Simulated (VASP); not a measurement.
# A VASP study of HfCr (r2SCAN): structure first, properties next, part 4 of 5

Aim: relax HfCr, then compute properties on the relaxed cell. The cell is invented: it takes the structure of a Materials Project entry for HfTi (space group 187 there), with some of its atoms replaced by other elements, volume scaled by an estimate. It may not be a known or stable phase. Left out of this account: 6 further runs (self-consistent run: a volume scan without its fit).

VASP 6.6.1, plane waves and PAW; the level of theory is named at each step.

Still holding for the runs below: The cell holds one magnetic atom, so no antiferromagnetic order fits into it. The k-mesh is coarse for a metal.

So far, moment of the cell, from the last line of the log (μB): step 2 (rough relaxation of the start cell) 2.94; step 3 (relaxing cell and atoms (r2SCAN)) 2.81; step 4 (density, ELF and potential (r2SCAN)) 2.81. The relaxed cell has a = 3.112, c = 4.471 Å (conventional setting).

## Step 5: Band structure (r2SCAN)

This step: r2SCAN, spin-polarised from a ferromagnetic start; plane waves and PAW (Hf_pv, Cr_pv); invented cell (VASP 6.6.1).

Levels along the symmetry lines show where the bands peak and cross; KPOINTS_OPT computes them in the converged potential.

The input, INCAR:

```
SYSTEM = HfCr
PREC = Accurate
ENCUT = 400
EDIFF = 1E-06
NELM = 100
ISMEAR = 0
SIGMA = 0.05
LREAL = .FALSE.
ALGO = Normal
METAGGA = R2SCAN
LASPH = .TRUE.
NBANDS = 24
ISPIN = 2
MAGMOM = -0.39 3.166
LMAXMIX = 4
LORBIT = 11
LWAVE = .FALSE.
LCHARG = .FALSE.
```

The input, POSCAR:

```
HfCr
1.0
    3.1122324835      0.0000000000      0.0000000000
   -1.5561162418      2.6952733274      0.0000000000
    0.0000000000      0.0000000000      4.4709310755
Hf Cr
1 1
Direct
    0.6666666700      0.3333333300      0.5000000000
    0.3333333300      0.6666666700      0.0000000000
```

The input, KPOINTS:

```
Automatic mesh
0
Gamma
8 8 5
0 0 0
```

The input, KPOINTS_OPT:

```
Line mode
16
Line-mode
Reciprocal
  0.00000000   0.00000000   0.00000000 GAMMA
  0.50000000   0.00000000   0.00000000 M

  0.50000000   0.00000000   0.00000000 M
  0.33333333   0.33333333   0.00000000 K

  0.33333333   0.33333333   0.00000000 K
  0.00000000   0.00000000   0.00000000 GAMMA

  0.00000000   0.00000000   0.00000000 GAMMA
  0.00000000   0.00000000   0.50000000 A

  0.00000000   0.00000000   0.50000000 A
  0.50000000   0.00000000   0.50000000 L

  0.50000000   0.00000000   0.50000000 L
  0.33333333   0.33333333   0.50000000 H

  0.33333333   0.33333333   0.50000000 H
  0.00000000   0.00000000   0.50000000 A

  0.50000000   0.00000000   0.50000000 L
  0.50000000   0.00000000   0.00000000 M

  0.33333333   0.33333333   0.00000000 K
  0.33333333   0.33333333   0.50000000 H
```

PAW data sets: Hf_pv and Cr_pv (PBE family, release 64).

The run is started by

```console
$ mpirun -np 1 vasp_std
```

What it wrote:

```text
[... set-up lines as in an earlier step ...]
 entering main loop
       N       E                     dE             d eps       ncg     rms          rms(c)
DAV:   1     0.102731149666E+03    0.10273E+03   -0.10706E+04  2880   0.811E+02
DAV:   2    -0.606603123133E+02   -0.16339E+03   -0.15756E+03  3296   0.273E+02
DAV:   3    -0.659167567300E+02   -0.52564E+01   -0.52118E+01  3728   0.493E+01
DAV:   4    -0.659627108933E+02   -0.45954E-01   -0.45933E-01  3056   0.506E+00
DAV:   5    -0.659632251700E+02   -0.51428E-03   -0.51427E-03  3328   0.515E-01    0.674E+01
DAV:   6    -0.662613664007E+02   -0.29814E+00   -0.77551E+01  3200   0.438E+01    0.338E+01
DAV:   7    -0.634428199664E+02    0.28185E+01   -0.13317E+02  3392   0.453E+01    0.512E+01
DAV:   8    -0.586787352739E+02    0.47641E+01   -0.23356E+01  3440   0.166E+01    0.119E+01
DAV:   9    -0.589492067320E+02   -0.27047E+00   -0.66363E-01  3136   0.427E+00    0.786E+00
DAV:  10    -0.590864477754E+02   -0.13724E+00   -0.27070E-01  3488   0.222E+00    0.561E+00
DAV:  11    -0.593277368356E+02   -0.24129E+00   -0.86625E-01  3520   0.269E+00    0.276E+00
DAV:  12    -0.593840710544E+02   -0.56334E-01   -0.29127E-01  3424   0.178E+00    0.244E+00
DAV:  13    -0.594069103001E+02   -0.22839E-01   -0.76083E-02  3384   0.133E+00    0.315E+00
DAV:  14    -0.594129403476E+02   -0.60300E-02   -0.10150E-01  3384   0.107E+00    0.143E+00
DAV:  15    -0.594123987247E+02    0.54162E-03   -0.13652E-02  3128   0.530E-01    0.933E-01
DAV:  16    -0.594119214929E+02    0.47723E-03   -0.42070E-03  3480   0.320E-01    0.415E-01
DAV:  17    -0.594117243453E+02    0.19715E-03   -0.36273E-03  3296   0.209E-01    0.205E-01
DAV:  18    -0.594120202338E+02   -0.29589E-03   -0.40849E-03  3304   0.204E-01    0.214E-01
DAV:  19    -0.594120837362E+02   -0.63502E-04   -0.14274E-03  3360   0.138E-01    0.149E-01
DAV:  20    -0.594121224861E+02   -0.38750E-04   -0.16140E-04  3272   0.595E-02    0.387E-02
DAV:  21    -0.594121340216E+02   -0.11536E-04   -0.67536E-05  3336   0.319E-02    0.517E-02
DAV:  22    -0.594121245634E+02    0.94583E-05   -0.26057E-05  3416   0.216E-02    0.966E-03
DAV:  23    -0.594121240802E+02    0.48315E-06   -0.15513E-06  2728   0.615E-03
   1 F= -.59412124E+02 E0= -.59411053E+02  d E =-.214162E-02  mag=     2.8116
 Start KPOINTS_OPT (optional k-point list driver)
k-point batch [1-30\144]
       N       E                     dE             ncg
DAV:   1    -0.510348655824E+04   -0.22069E+05     2888
DAV:   2    -0.100674150207E+05   -0.49639E+04     3296
DAV:   3    -0.102300084125E+05   -0.16259E+03     3656
DAV:   4    -0.102313885572E+05   -0.13801E+01     3000
DAV:   5    -0.102314038552E+05   -0.15298E-01     3448
DAV:   6    -0.102314041228E+05   -0.26750E-03     3176
DAV:   7    -0.102314041282E+05   -0.54814E-05     3472
DAV:   8    -0.102314041283E+05   -0.11171E-06     2072
[...]
k-point batch [121-144\144]
       N       E                     dE             ncg
DAV:   1     0.615976877086E+03   -0.23852E+05     2312
DAV:   2    -0.341967704195E+04   -0.40357E+04     2728
DAV:   3    -0.355486669594E+04   -0.13519E+03     2872
DAV:   4    -0.355595567196E+04   -0.10890E+01     2472
DAV:   5    -0.355596740313E+04   -0.11731E-01     2616
DAV:   6    -0.355596759759E+04   -0.19446E-03     2440
DAV:   7    -0.355596760141E+04   -0.38261E-05     2584
DAV:   8    -0.355596760148E+04   -0.71211E-07     1624
```

Wall time 9.4 min (1 MPI rank of AMD EPYC 7R43, shared host); peak memory 0.15 GiB.

From OUTCAR (step 5):

```text
   k-points           NKPTS =     30   k-points in BZ     NKDIM =     30   number of bands    NBANDS=     24

   NELECT =      22.0000    total number of electrons

 E-fermi :   5.8997

 spin component 1
 k-point     1 :       0.0000    0.0000    0.0000
  band No.  band energies     occupation
    ...
      8       2.3125      1.00000
      9       4.5425      1.00000
     10       4.5426      1.00000
     11       4.7300      1.00000
     12       4.7300      1.00000
     13       6.5044      0.00000
     14       7.2501      0.00000
     15       7.5593      0.00000
     16       8.0849      0.00000
     17       8.0850      0.00000
    ...

 k-point     2 :       0.1250   -0.0000    0.0000
  band No.  band energies     occupation
    ...
      8       2.5824      1.00000
      9       4.3585      1.00000
     10       4.4870      1.00000
     11       4.6393      1.00000
     12       4.7110      1.00000
     13       6.6255      0.00000
     14       6.8199      0.00000
     15       7.5560      0.00000
     16       7.7776      0.00000
     17       8.5552      0.00000
    ...

  Total       -0.0004568     -0.0004568     -0.0099721      0.0000000      0.0000000     -0.0000000
  in kB       -0.0195158     -0.0195158     -0.4260130      0.0000000      0.0000000     -0.0000000
  external PRESSURE =      -0.1550149 kB  Pullay stress =       0.0000000 kB

  FREE ENERGIE OF THE ION-ELECTRON SYSTEM (eV)
  ---------------------------------------------------
  free  energy   TOTEN  =       -59.4121240802 eV

  energy  without entropy=      -59.4099824643  energy(sigma->0) =      -59.41105327

 magnetization (x)
# of ion       s       p       d       tot
------------------------------------------
    1       -0.020  -0.064  -0.307  -0.390
    2        0.050   0.036   3.080   3.166
--------------------------------------------------
tot          0.030  -0.028   2.774   2.776

[... 9 parts as in an earlier step ...]

[... 13 further parts left out ...]
```

Spin-orbit coupling is off here; with elements this heavy it splits and shifts levels by tenths of an eV or more.

Numbers from this step:

```yaml
scf_cycles: 23
bands: 24
pressure: -0.01550 GPa
```

Spin up. Electronic bands along the path, in eV, zero at the Fermi level; # counts the bands kept:

```
          point     #3     #4     #5     #6     #7    #8    #9   #10
              Γ  -1.36  -1.36  -1.17  -1.17   0.60  1.35  1.66  2.19
0.47 of the way  -1.94  -1.82  -1.44  -0.82   0.44  0.73  1.65  1.90
              M  -2.89  -1.76  -1.62  -0.05   0.03  0.86  1.59  2.35
0.47 of the way  -2.85  -1.96  -1.76   0.12   0.28  1.29  1.64  2.20
              K  -2.66  -2.21  -1.75   0.21   1.24  1.38  1.82  1.94
0.53 of the way  -2.13  -2.03  -1.53  -0.61   0.38  0.86  1.66  1.74
              Γ  -1.36  -1.36  -1.17  -1.17   0.60  1.35  1.66  2.19
0.53 of the way  -1.49  -1.49  -1.20  -1.20  -0.86  1.45  1.67  2.48
              A  -1.50  -1.50  -1.49  -1.32  -1.32  1.27  1.67  2.79
0.47 of the way  -2.01  -1.64  -1.44  -1.27  -0.96  1.26  1.66  2.94
              L  -2.08  -1.32  -1.28  -0.18  -0.07  1.50  1.97  2.10
0.53 of the way  -2.03  -1.73  -1.25  -0.82   0.47  1.28  1.78  1.86
              H  -2.38  -2.26  -1.74  -0.31   0.57  1.00  1.70  1.73
0.47 of the way  -2.06  -1.58  -1.56  -1.29  -0.49  1.04  1.65  3.09
              A  -1.50  -1.50  -1.49  -1.32  -1.32  1.27  1.67  2.79
      jump to L  -2.08  -1.32  -1.28  -0.18  -0.07  1.50  1.97  2.10
0.47 of the way  -2.30  -1.93  -1.52  -0.06   0.28  1.10  1.61  2.27
              M  -2.89  -1.76  -1.62  -0.05   0.03  0.86  1.59  2.35
      jump to K  -2.66  -2.21  -1.75   0.21   1.24  1.38  1.82  1.94
0.47 of the way  -2.59  -2.17  -1.76  -0.06   1.01  1.24  1.76  2.33
              H  -2.38  -2.26  -1.74  -0.31   0.57  1.00  1.70  1.73
```

Of the projections kept (Hf, Cr), the largest for each band there; the rest of the weight can lie on other orbitals:

```
point       #3       #4       #5       #6       #7       #8       #9      #10
    Γ  Cr 0.99  Cr 0.99  Cr 0.96  Cr 0.96  Cr 0.61  Hf 0.65  Cr 1.00  Hf 0.97
    M  Cr 0.77  Cr 0.89  Cr 0.58  Cr 1.00  Hf 0.56  Cr 0.69  Cr 1.00  Cr 0.82
    K  Cr 0.63  Cr 0.82  Cr 0.94  Hf 0.82  Hf 0.52  Cr 0.98  Cr 0.98  Cr 0.74
    Γ  Cr 0.99  Cr 0.99  Cr 0.96  Cr 0.96  Cr 0.61  Hf 0.65  Cr 1.00  Hf 0.97
    A  Cr 0.96  Cr 0.96  Cr 0.94  Cr 0.91  Cr 0.91  Hf 0.92  Cr 1.00  Hf 0.85
    L  Cr 0.91  Hf 0.66  Cr 0.98  Cr 0.78  Cr 0.99  Cr 1.00  Cr 0.97  Hf 0.87
```

Spin down. Electronic bands along the path, in eV, zero at the Fermi level; # counts the bands kept:

```
          point     #1     #2     #3     #4     #5    #6    #7    #8
              Γ  -7.56  -3.09   1.49   1.49   1.63  2.56  2.56  2.56
0.47 of the way  -5.98  -2.10  -0.30  -0.18   1.89  2.03  2.27  2.76
              M  -3.57  -1.86  -1.56  -1.00   1.24  2.08  2.57  3.97
0.47 of the way  -2.97  -1.70  -1.48  -1.16   0.95  1.98  2.65  4.23
              K  -1.79  -1.67  -1.49  -1.39   0.60  1.86  2.94  4.15
0.53 of the way  -5.50  -1.77  -0.72  -0.45   1.58  1.95  2.31  3.09
              Γ  -7.56  -3.09   1.49   1.49   1.63  2.56  2.56  2.56
0.53 of the way  -6.90  -3.43   0.92   1.16   1.16  2.09  2.09  2.13
              A  -6.03  -4.19   0.91   1.06   1.06  1.45  1.73  1.73
0.47 of the way  -4.42  -3.49  -0.27   0.33   1.05  1.78  2.07  2.24
              L  -3.20  -2.83  -0.12   0.16   1.50  1.61  2.67  3.04
0.53 of the way  -2.38  -2.30  -0.07   0.10   0.41  0.57  2.85  3.15
              H  -1.54  -1.11  -1.08  -0.26  -0.17  0.46  2.90  3.26
0.47 of the way  -3.41  -3.09  -0.71   0.23   0.91  1.21  2.41  2.58
              A  -6.03  -4.19   0.91   1.06   1.06  1.45  1.73  1.73
      jump to L  -3.20  -2.83  -0.12   0.16   1.50  1.61  2.67  3.04
0.47 of the way  -3.39  -2.49  -0.99  -0.21   1.71  1.91  2.10  3.93
              M  -3.57  -1.86  -1.56  -1.00   1.24  2.08  2.57  3.97
      jump to K  -1.79  -1.67  -1.49  -1.39   0.60  1.86  2.94  4.15
0.47 of the way  -1.64  -1.34  -1.30  -1.25   0.22  1.45  2.83  3.97
              H  -1.54  -1.11  -1.08  -0.26  -0.17  0.46  2.90  3.26
```

Of the projections kept (Hf, Cr), the largest for each band there; the rest of the weight can lie on other orbitals:

```
point       #1       #2       #3       #4       #5       #6       #7       #8
    Γ  Hf 0.60  Hf 0.59  Hf 0.76  Hf 0.76  Hf 0.73  Cr 0.77  Cr 0.78  Cr 0.78
    M  Hf 0.81  Cr 0.55  Hf 0.69  Hf 0.59  Cr 0.61  Cr 0.68  Cr 0.72  Cr 0.99
    K  Hf 0.52  Hf 0.76  Hf 0.64  Hf 0.55  Hf 0.87  Cr 0.86  Cr 0.70  Cr 0.88
    Γ  Hf 0.60  Hf 0.59  Hf 0.76  Hf 0.76  Hf 0.73  Cr 0.77  Cr 0.78  Cr 0.78
    A  Hf 0.91  Cr 0.71  Hf 0.93  Hf 0.71  Hf 0.71  Cr 0.93  Cr 0.81  Cr 0.81
    L  Hf 0.84  Hf 0.56  Hf 0.59  Cr 0.75  Cr 0.87  Hf 0.88  Cr 0.95  Hf 0.83
```

There is no gap at this level.

(Continued in part 5 of 5.)

[Lines on the potential files, build, host, timing and source positions are cut from VASP's logs without a mark.]

[Logs are printed without paths, hosts, clocks, repeated set-up lines and the standing remarks that a program may print on its own settings, such as how far it seeks lower states.]

[Hosts, paths, dates, database ids (printed as entryN), source tags and the programs' standing remarks are cut or masked in the printed files.]

[A measured line is paired with the nearest computed mode of its activity, which favours agreement.]

[In band tables of VASP the shares of atoms and orbitals are scaled to a sum of 1 inside the atoms' spheres.]
